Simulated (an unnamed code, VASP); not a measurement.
# AlP (F-43m) in two plane-wave programs

One calculation is typed for both programs; each brings its own data sets. How far apart do they land? The cell is taken from a series of runs on this material, whose earlier steps may have relaxed, scaled, displaced or heated it; both programs get it as it stands.

Main program and level: unnamed code; plane waves, with VASP 6.6.1 beside it; PBEsol.

The structure was built from a prototype and need not be the compound's stable phase.

## 1. Set-up

The structure is cubic, space group F-43m (No. 216). The conventional cell has a = 5.470 Å, b = 5.470 Å, c = 5.470 Å, α = 90.00°, β = 90.00°, γ = 90.00°. Nearest to Al lie 4 P at 2.37 Å. Nearest to P lie 4 Al at 2.37 Å. Farther neighbours are not listed.

## 2. The unnamed code: relaxation of cell and atoms, PBEsol

The unnamed code runs on its default PAW (the set named soft_2) files.

The relaxed volume is the usual yardstick between codes: in a stiff, nearly cubic crystal its relative difference is about their pressure difference at one cell divided by the bulk modulus.

Contents of input.yaml:

```yaml
crystal:
  lattice:
    - [0.0, 2.735, 2.735]
    - [2.735, 0.0, 2.735]
    - [2.735, 2.735, 0.0]
  atoms:
    - { symbol: Al, position: [0.0, 0.0, 0.0] }
    - { symbol: P, position: [0.25, 0.25, 0.25] }
basis:
  ecutwfc: 420
  xc_grid: 2
hamiltonian:
  xc: pbesol
kpoints:
  mp_grid: { grid: [9, 9, 9] }
scf:
  occupations: { method: fixed }
  max_iter: 100
relax:
  f_tol: 0.005
  max_steps: 60
  cell: {}
output:
  forces: true
  stress: true
checkpoint:
  write: "../cell.run"
  compress: false
  write_wavefunctions: false
  write_every: 100000
```

The run is started by

```sh
dft run input.yaml --threads 4 --pin off --max-ram 7536MiB --backend cpu --events-out ev --progress --plain --runs-dir out
```

Numbers of over 12 decimals in the logs are rounded to 6 here.

The log of the run:

```text
Engine: dft, aarch64-unknown-linux-gnu
Pseudopotentials: kind: paw
Pseudopotential: Al, paw, valence charge 3, recommended cutoff 420 eV (normal), Al.paw
Pseudopotential: P, paw, valence charge 5, recommended cutoff 420 eV (normal), P.paw
Functional definition: PBEsol
  exchange = pbesol_x
  correlation = pbesol_c
Crystal: 2 atoms, lattice volume = 40.917 Å³
Basis set: ecut = 420 eV, 821 PW (Γ), exchange–correlation on 54×54×54 points (8 copies of the dense FFT grid, shifted against one another)
Bands: 8, of which v1, the nominal top of the filled ones, is band 4 counted from 1 (3 counted from 0)
Symmetry: 24 space group operations
Space group: F-43m (ITA 216), of the structure as read, at distance tolerance 3.4e-5 Å
k-points: 35 of 729 (time reversal used)
Non-local potential: Al, projectors of the file, l = 0: 2, l = 1: 2, l = 2: 1
Non-local potential: P, projectors of the file, l = 0: 2, l = 1: 2, l = 2: 2
PAW form: soft (Blöchl's): semilocal exchange-correlation on the pseudo side does not see the compensation charge
PAW frozen core: Al, regenerated for the run's functional, and the local potential with it (the file was generated under x = pbe(κ = 0.804, μ = 0.219515), c = pbe(β = 0.066725))
PAW frozen core: P, regenerated for the run's functional, and the local potential with it (the file was generated under x = pbe(κ = 0.804, μ = 0.219515), c = pbe(β = 0.066725))
PAW one-centre angular grid: Al, 110 points (default); XC on 64 Gauss nodes
PAW one-centre angular grid: P, 110 points (default); XC on 64 Gauss nodes
Initial density: superposition of atomic densities (neutral atoms: chi_scale 0, normalization atom), corrected by the library's trained network
Initial wavefunctions: pseudopotential atomic-orbital guess
Functional: x = pbesol(κ = 0.804, μ = 0.123457), c = pbesol(β = 0.046)
SCF iter   1: F=—  HF=-1265.737840 eV  |F-HF|=—  |Δ(HF+E_count)|=         —  Δρ=3.60e-3  dr2=9.51e-3  ethr=1.77e-3  ⟨swp⟩=5.4  Hψ=2047  notcnv=0  defer=63
preconditioner: auto → none  [insulator: Δε(μ)=1.474 eV  Ē_g=9.866 eV  n_scr=8 (ndim 8)  ℏωp=16.4 eV  f_vac=0.000  ε∞_Penn≈3.8]
SCF iter   2: F=—  HF=-1265.735155 eV  |F-HF|=—  |Δ(HF+E_count)|=   2.69e-3  Δρ=1.05e-3  dr2=4.63e-4  ethr=1.19e-4  ⟨swp⟩=3.0  Hψ=752  notcnv=0  defer=64
SCF iter   3: F=—  HF=-1265.735167 eV  |F-HF|=—  |Δ(HF+E_count)|=   1.18e-5  Δρ=4.00e-4  dr2=6.19e-5  ethr=5.79e-6  ⟨swp⟩=2.7  Hψ=409  notcnv=0  defer=66
SCF iter   4: F=—  HF=-1265.735167 eV  |F-HF|=—  |Δ(HF+E_count)|=   4.72e-8  Δρ=5.43e-5  dr2=7.06e-7  ethr=7.73e-7  ⟨swp⟩=2.1  Hψ=399  notcnv=0  defer=61
iter 5 did not close the SCF: its close was put off for the readings that it lacked (scf_convergence_deferred on its scf_iter line)
SCF iter   5: F=-1265.735167 eV  HF=-1265.735167 eV  |F-HF|=2.95e-9  |Δ(HF+E_count)|=   4.56e-7  Δρ=3.39e-6  dr2=3.85e-9  ethr=8.82e-9  ⟨swp⟩=2.5  Hψ=407  notcnv=0  defer=62
SCF iter   6: F=-1265.735167 eV  HF=-1265.735167 eV  |F-HF|=2.00e-11  |Δ(HF+E_count)|=   4.43e-9  Δρ=4.90e-7  dr2=8.38e-11  ethr=4.81e-11  ⟨swp⟩=2.5  Hψ=992  notcnv=0
SCF 1 converged in 6 iterations: F = -1265.735167 eV  dr2 = 8.38e-11
  greatest PAW one-centre occupation: 0.778 electrons in one spin orbital (limit 2), on the P atom at site 1 (counted from 0), in its partial waves of l = 0
relax step   1: F+E_penalty+E_count = -1265.73516739 eV  Δ(F+E_penalty+E_count) = +0.000e0 eV  max|allowed force component| = 1.850e-16 eV/Å  Δτ_max = 0.0000 Å  P = +0.022 GPa  Ω = 40.917 Å³  (6 SCF iters, dr2 threshold 1.00e-7 eV, accepted)
Initial density: handed on by an earlier stage of this run
Initial wavefunctions: pseudopotential atomic-orbital guess (no wavefunctions were taken with the density)
iter 1 solved again at ethr=1.35e-7 eV; its pass at ethr=3.10e-3 eV (dr2=1.08e-5 eV) is discarded
SCF iter   1: F=—  HF=-1265.735181 eV  |F-HF|=—  |Δ(HF+E_count)|=         —  Δρ=1.17e-6  dr2=3.68e-10  ethr=1.35e-7  ⟨swp⟩=3.1  Hψ=2944  notcnv=0  defer=69
eigensolver tolerance schedule: the retry pair's looser diagonalisation over-reported the residual by 29416.43 of it (diagonalisation noise at an unbounded share of the residual, at the tolerance the schedule requests for it); recorded, not acted on — ethr = c·dr2/N_el stays at c = 1.0e-1
preconditioner: auto → none  [insulator: Δε(μ)=1.532 eV  Ē_g=9.890 eV  n_scr=8 (ndim 8)  ℏωp=16.4 eV  f_vac=0.000  ε∞_Penn≈3.8]
SCF iter   2: F=—  HF=-1265.735167 eV  |F-HF|=—  |Δ(HF+E_count)|=   1.32e-5  Δρ=5.08e-7  dr2=8.84e-11  ethr=4.60e-12  ⟨swp⟩=4.2  Hψ=636  notcnv=0  defer=62
SCF iter   3: F=—  HF=-1265.735167 eV  |F-HF|=—  |Δ(HF+E_count)|=  1.09e-11  Δρ=2.88e-7  dr2=2.04e-11  ethr=1.11e-12  ⟨swp⟩=1.3  Hψ=295  notcnv=0  defer=60
SCF iter   4: F=-1265.735167 eV  HF=-1265.735167 eV  |F-HF|=2.27e-13  |Δ(HF+E_count)|=  2.73e-12  Δρ=8.61e-8  dr2=1.50e-12  ethr=1.00e-12  ⟨swp⟩=5.9  Hψ=1046  notcnv=0
SCF 2 converged in 4 iterations: F = -1265.735167 eV  dr2 = 1.50e-12
relax step   2: F+E_penalty+E_count = -1265.73516739 eV  Δ(F+E_penalty+E_count) = -1.364e-11 eV  max|allowed force component| = 1.943e-16 eV/Å  Δτ_max = 0.0000 Å  P = +0.022 GPa  Ω = 40.917 Å³  stress off target by 2.15e-2 GPa  SCF on the basis re-selected at this cell (its energy is not comparable with the rows above)  (4 SCF iters)
basis re-selected at this cell: Δ(F+E_penalty+E_count) = -1.364e-11 eV, ΔP = +0.000 GPa vs the last step (what re-selecting the basis moved, of the pressure what is left beyond the Pulay correction that the steps carried, after the strain that the cell walked since its last selection, with what the two solves' SCF thresholds leave and, on support functions, any second-order correction that the steps lacked; it is no  [...]
SCF converged after 4 iterations
Free energy (F): -1265.735167 eV
Harris-Foulkes:  -1265.735167 eV  (|F-HF|=2.27e-13)
Internal energy: -1265.735167 eV  (E = F + TS)
E sigma→0 (E₀):  -1265.735167 eV
Fermi energy:    4.938903 eV
--- Per-component energies (eV) ---
  E_band       = 3.916276
  E_kinetic    = 93.503284
  E_local      = -82.457151  (includes V_loc(G=0)·N_el)
  E_nonlocal   = 44.860923
  E_hartree    = 24.686790
  E_xc         = -100.478152
  E_vxc        = -89.933722  (∫ρ·V_xc dr)
  E_paw        = -1009.067742  (= ΣΔE_a)
  E_vpaw       = -11.430638  (= ΣTr[D̂ρ^β])
  E_aug_tail   = 0.000001  (compensation charges beyond the density's cutoff)
  E_ewald      = -236.848356
  E_core_change = 0.065235  (= ΣΔE_core)
  E_smearing   = -0.000000  (= −TS)
  E_closure    = 0.000000  (closes the sum)
  Σ components = -1265.735167   (vs F -1265.735167, Δ=0.00e0)
--- Forces (eV/Å), atoms counted from 1 ---
  atom   1  Al     0.00000000    -0.00000000     0.00000000
  atom   2  P     -0.00000000     0.00000000     0.00000000
  max |Σ_I F_I| component: 5.55e-17 eV/Å
--- Stress (GPa, compression-positive) ---
        0.021526       0.000000      -0.000000
       -0.000000       0.021526       0.000000
       -0.000000       0.000000       0.021526
  P = ⅓ Tr σ = 0.0215 GPa (0.215 kbar)
--- Relaxed structure (1 steps of the walk, 1 accepted, 1 SCFs on fresh bases) ---
  F+E_penalty+E_count = -1265.73516739 eV   max|allowed force component| = 1.943e-16 eV/Å   (the final SCF, on the basis selected at the relaxed cell)
  cell:  # Å, volume = 40.9168 Å³
    - [0.0, 2.735, 2.735]
    - [2.735, 0.0, 2.735]
    - [2.735, 2.735, 0.0]
  atoms:
    - { symbol: Al, position: [0.0, 0.0, 0.0] }
    - { symbol: P, position: [0.250000, 0.250000, 0.250000] }
```

It took 0.68 s on 4 threads of Arm Neoverse V2, shared host; peak memory 0.29 GiB.

## 3. VASP: relaxation of cell and atoms, PBEsol

The same cell, functional and mesh now go to VASP, with its own data sets.

Lines of VASP's logs that name or quote its potential files are left out.

Contents of INCAR:

```
SYSTEM = AlP
PREC = Accurate
ENCUT = 500
EDIFF = 1E-07
NELM = 120
ISMEAR = 0
SIGMA = 0.01
LREAL = .FALSE.
ALGO = Normal
GGA = PS
NBANDS = 10
LORBIT = 11
LWAVE = .FALSE.
LCHARG = .FALSE.
ISIF = 3
IBRION = 2
NSW = 80
EDIFFG = -0.005
LASPH = .TRUE.
GGA_COMPAT = .FALSE.
NELMIN = 4
EFERMI = MIDGAP
```

Contents of POSCAR:

```
AlP
1.0
    0.0000000000      2.7350000000      2.7350000000
    2.7350000000      0.0000000000      2.7350000000
    2.7350000000      2.7350000000      0.0000000000
Al P
1 1
Direct
    0.0000000000      0.0000000000      0.0000000000
    0.2500000000      0.2500000000      0.2500000000
```

Contents of KPOINTS:

```
Automatic mesh
0
Gamma
9 9 9
0 0 0
```

Potentials, in the order of the species: Al and P (PBE family, release 64).

The run is started by

```sh
mpirun -np 1 vasp_std
```

The log of the run:

```text
[banner, memory and clock lines left out]
running    1 mpi-ranks, on    1 nodes
 distrk:  each k-point on    1 cores,    1 groups
 distr:  one band on    1 cores,    1 groups

 POSCAR found type information on POSCAR AlP
 POSCAR found :  2 types and       2 ions
|                                                                             |
|               ----> ADVICE to this user running VASP <----                  |
|                                                                             |
|     You enforced a specific xc type in the INCAR file but a different       |
|     [... a line on the potential file left out ...]
|     I HOPE YOU KNOW WHAT YOU ARE DOING!                                     |
|                                                                             |

 LDA part: xc-table for (Slater+PW92), standard interpolation
 POSCAR, INCAR and KPOINTS ok, starting setup
 FFT: planning ... GRIDC
 FFT: planning ... GRID_SOFT
 FFT: planning ... GRID
 WAVECAR not read
 entering main loop
       N       E                     dE             d eps       ncg     rms          rms(c)
DAV:   1     0.100332319849E+02    0.10033E+02   -0.30714E+03   708   0.585E+02
DAV:   2    -0.105912141772E+02   -0.20624E+02   -0.19765E+02  1004   0.912E+01
DAV:   3    -0.113553267749E+02   -0.76411E+00   -0.76249E+00   866   0.172E+01
DAV:   4    -0.113615486891E+02   -0.62219E-02   -0.62215E-02   894   0.188E+00
DAV:   5    -0.113616298991E+02   -0.81210E-04   -0.81210E-04   832   0.195E-01    0.436E+00
DAV:   6    -0.110517402436E+02    0.30989E+00   -0.60577E-01   790   0.307E+00    0.269E+00
DAV:   7    -0.109984413878E+02    0.53299E-01   -0.21134E-01   848   0.196E+00    0.128E+00
DAV:   8    -0.109958981389E+02    0.25432E-02   -0.14409E-02   774   0.607E-01    0.172E-01
DAV:   9    -0.109958008833E+02    0.97256E-04   -0.79936E-04   766   0.159E-01    0.671E-02
DAV:  10    -0.109958543045E+02   -0.53421E-04   -0.79093E-05   784   0.509E-02    0.947E-03
DAV:  11    -0.109958571558E+02   -0.28513E-05   -0.71304E-06   910   0.149E-02    0.887E-03
DAV:  12    -0.109958574914E+02   -0.33565E-06   -0.10325E-06   780   0.525E-03    0.275E-03
DAV:  13    -0.109958574770E+02    0.14468E-07   -0.35395E-08   410   0.117E-03
   1 F= -.10995857E+02 E0= -.10995857E+02  d E =-.109959E+02
 curvature:   0.00 expect dE= 0.000E+00 dE for cont linesearch  0.000E+00
 trial: gam= 0.00000 g(F)=  0.373E-49 g(S)=  0.136E-04 ort = 0.000E+00 (trialstep = 0.100E+01)
 search vector abs. value=  0.136E-04
 bond charge predicted
       N       E                     dE             d eps       ncg     rms          rms(c)
DAV:   1    -0.109958728207E+02   -0.15329E-04   -0.29511E-04   740   0.847E-02    0.188E-02
DAV:   2    -0.109958627224E+02    0.10098E-04   -0.23616E-05   774   0.227E-02    0.105E-02
DAV:   3    -0.109958604729E+02    0.22495E-05   -0.74904E-06   784   0.121E-02    0.296E-03
DAV:   4    -0.109958601702E+02    0.30278E-06   -0.21642E-07   648   0.274E-03    0.243E-03
DAV:   5    -0.109958599169E+02    0.25326E-06   -0.59723E-08   364   0.126E-03    0.856E-04
DAV:   6    -0.109958598791E+02    0.37756E-07   -0.64564E-09   360   0.579E-04
   2 F= -.10995860E+02 E0= -.10995860E+02  d E =-.240217E-05
 trial-energy change:   -0.000002  1 .order   -0.000003   -0.000014    0.000008
 step:   0.6022(harm=  0.6360)  dis= 0.00000  next Energy=   -10.995861 (dE=-0.398E-05)
 reached required accuracy - stopping structural energy minimisation
```

OUTCAR, selected parts (step 3):

```text
ion  position               nearest neighbor table
   1  0.000  0.000  0.000-   2 2.37   2 2.37   2 2.37   2 2.37
   2  0.250  0.250  0.250-   1 2.37   1 2.37   1 2.37   1 2.37

  LATTYP: Found a face centered cubic cell.
 ALAT       =     5.4700000000

 Subroutine GETGRP returns: Found 24 space group operations
 (whereof 24 operations were pure point group operations)

The static configuration has the point symmetry T_d .

 Found     35 irreducible k-points:

   k-points           NKPTS =     35   k-points in BZ     NKDIM =     35   number of bands    NBANDS=     10

   dimension x,y,z NGX =    28 NGY =   28 NGZ =   28
   dimension x,y,z NGXF=    56 NGYF=   56 NGZF=   56

   ENCUT  =  500.0 eV  36.75 Ry    6.06 a.u.   7.05  7.05  7.05*2*pi/ulx,y,z

   NELECT =       8.0000    total number of electrons

 k-points in reciprocal lattice and weights: Automatic mesh
   0.00000000  0.00000000  0.00000000       0.001
   0.11111111  0.00000000  0.00000000       0.011
   0.22222222  0.00000000  0.00000000       0.011
   0.33333333  0.00000000  0.00000000       0.011
   0.44444444  0.00000000  0.00000000       0.011
   0.11111111  0.11111111  0.00000000       0.008
   0.22222222  0.11111111  0.00000000       0.033
   0.33333333  0.11111111  0.00000000       0.033
   0.44444444  0.11111111  0.00000000       0.033
[...]
-0.33333333  0.44444444  0.11111111       0.033
  -0.33333333  0.44444444  0.22222222       0.033

 average (electrostatic) potential at core
       1 -74.8441       2 -82.5828

 E-fermi :   5.2412

 k-point     1 :       0.0000    0.0000    0.0000
  band No.  band energies     occupation
      1      -7.0147      2.00000
      2       4.4755      2.00000
      3       4.4755      2.00000
      4       4.4755      2.00000
      5       7.6246      0.00000
      6       8.9791      0.00000
      7       8.9791      0.00000
      8       8.9791      0.00000
      9      13.2708      0.00000
    ...

 k-point     2 :       0.1111    0.0000    0.0000
  band No.  band energies     occupation
      1      -6.8782      2.00000
      2       3.4440      2.00000
      3       4.3551      2.00000
      4       4.3551      2.00000
      5       8.0638      0.00000
      6       9.2115      0.00000
      7       9.2115      0.00000
      8       9.3269      0.00000
      9      12.8321      0.00000
    ...

 k-point     3 :       0.2222    0.0000    0.0000
  band No.  band energies     occupation
      1      -6.4875      2.00000
      2       1.7073      2.00000
      3       4.0977      2.00000
      4       4.0977      2.00000
      5       7.8010      0.00000
      6       9.5456      0.00000
      7       9.5456      0.00000
      8      10.8656      0.00000
      9      12.6093      0.00000
    ...

  Total       -0.0078418     -0.0078418     -0.0078418     -0.0000000      0.0000000     -0.0000000
  in kB       -0.3067580     -0.3067580     -0.3067580     -0.0000000      0.0000000     -0.0000000
  external PRESSURE =      -0.3067580 kB  Pullay stress =       0.0000000 kB

  energy-cutoff  :      500.00
  volume of cell :       40.96
      direct lattice vectors                 reciprocal lattice vectors
     0.000000000  2.735903770  2.735903770    -0.182754966  0.182754966  0.182754966
     2.735903770  0.000000000  2.735903770     0.182754966 -0.182754966  0.182754966
     2.735903770  2.735903770  0.000000000     0.182754966  0.182754966 -0.182754966

 POSITION                                       TOTAL-FORCE (eV/Angst)
 -----------------------------------------------------------------------------------
      0.00000      0.00000      0.00000         0.000000      0.000000      0.000000
      1.36795      1.36795      1.36795        -0.000000     -0.000000     -0.000000
 -----------------------------------------------------------------------------------
    total drift:                               -0.000000     -0.000000      0.000000

  FREE ENERGIE OF THE ION-ELECTRON SYSTEM (eV)
  ---------------------------------------------------
  free  energy   TOTEN  =       -10.9958598791 eV

  energy  without entropy=      -10.9958598791  energy(sigma->0) =      -10.99585988

 reached required accuracy - stopping structural energy minimisation

 total charge
# of ion       s       p       d       tot
------------------------------------------
    1        0.395   0.383   0.000   0.777
    2        1.008   1.580   0.000   2.588
--------------------------------------------------
tot          1.403   1.962   0.000   3.365

[... 3 further parts left out ...]
```

The run keeps the 24 symmetry operations of its start, so it cannot find a distortion of lower symmetry.

## 4. Comparison

Known differences besides the potentials themselves: fixed occupations in the unnamed code, narrow Gaussian smearing in VASP; the cutoff is 420 eV in the unnamed code and 500 eV in VASP; the unnamed code makes its cores anew for this functional, VASP keeps those of its PBE data sets; the unnamed code adds a Pulay correction to the stress that steers its cell, VASP none. Total energies have different zeros and are not compared.

Both answers:

```
                                         quantity  unnamed  VASP  difference
                                      volume (Å³)   40.92  40.96     -0.10 %
edge a after relaxation, in the typed setting (Å)   3.868  3.869     -0.03 %
```

## 5. What came out

```json
{
  "difference in volume (relaxation of cell and atoms, PBEsol)": "-0.099 %"
}
```

The difference in volume is -0.099 % (relaxation of cell and atoms, PBEsol), within the 1.2 % picked in this series as the mark of a large difference, as far as the stopping tolerances let one tell. How closely two codes agree says nothing of how well the functional describes the real material.

[Lines on the potential files, build, host, timing and source positions are cut from VASP's logs without a mark.]

[Logs are printed without paths, hosts, clocks, repeated set-up lines and the standing remarks that a program may print on its own settings, such as how far it seeks lower states.]

[Hosts, paths, dates, database ids (printed as entryN), source tags and the programs' standing remarks are cut or masked in the printed files.]

[VASP runs that did not converge can be left out without a line of their own.]
